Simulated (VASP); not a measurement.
A run of VASP 6.6.1:

The input INCAR:

```
PREC = Accurate
ENCUT = 520
EDIFF = 1E-6
ISMEAR = 0
SIGMA = 0.05
LREAL = False
LASPH = True
NELM = 100
ALGO = Normal
ISIF = 2
LWAVE = False
LCHARG = False
ISPIN = 2
MAGMOM = 0 0
LORBIT = 11
LMAXMIX = 4
LDAU = True
LDAUTYPE = 2
LDAUL = 2 -1
LDAUU = 5 0
LDAUJ = 0 0
LDAUPRINT = 1
GGA = PE
```

KPOINTS

```
regular mesh
0
Gamma
  6 6 6
```

The input POSCAR:

```
CuS
1.0
    0.0000000000      2.8189258500      2.8189258500
    2.8189258500      0.0000000000      2.8189258500
    2.8189258500      2.8189258500      0.0000000000
Cu S
1 1
Direct
    0.0000000000      0.0000000000      0.0000000000
    0.2500000000      0.2500000000      0.2500000000
```

Potentials or basis: VASP PAW PBE potentials, release 64 (Cu, S).

The run is started by

```sh
$ cat potpaw_PBE.64/Cu/POTCAR potpaw_PBE.64/S/POTCAR > POTCAR
$ mpirun -np 1 vasp_std > vasp.out
```

Hardware: 1 thread of Intel(R) Xeon(R) Platinum 8488C (Sapphire Rapids), on a shared host.

Question: How long does it take, and how much memory?

Answer: Run time: 16 s on 1 thread of Intel(R) Xeon(R) Platinum 8488C (Sapphire Rapids), on a shared host, peak memory 0.18 GiB. Counts: scf iterations 15, k points 16.
